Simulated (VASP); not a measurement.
TePtSe, 3 atoms in the cell. The cell holds a slab with vacuum, 3 atoms: a = 3.613 Å, b = 3.613 Å, c = 32.000 Å, α = 90.00°, β = 90.00°, γ = 120.00°. The cell was built by a generator and needn't be a form met in nature.

- Program: VASP 6.6.1
- Task: single point
- Functional: PBE
- Dispersion: D3(BJ)
- Potentials or basis: VASP PAW PBE potentials, release 64 (Pt, Se, Te)
- Cutoff: 520 eV
- k mesh: 6 × 6 × 1
- Occupations: gaussian, width 0.1 eV
- Spin: no spin polarisation
- Dipole correction: yes
- Further INCAR settings: ALGO = Normal; EDIFF = 1e-06; NBANDS = 18

Potentials or basis: VASP PAW PBE potentials, release 64 (Pt, Se, Te).

Launch:

```sh
$ cat potpaw_PBE.64/Pt/POTCAR potpaw_PBE.64/Se/POTCAR potpaw_PBE.64/Te/POTCAR > POTCAR
$ mpirun -np 1 vasp_std > vasp.out
```

Hardware: 1 thread of AMD EPYC 9R14 (Zen 4) (shared host).

**Question.** How long does it take, and how much memory?

**Answer.** Wall time 65 s on 1 thread of AMD EPYC 9R14 (Zen 4), with other jobs on the host, peak memory 0.45 GiB. Counts: scf iterations 23, k points 7.
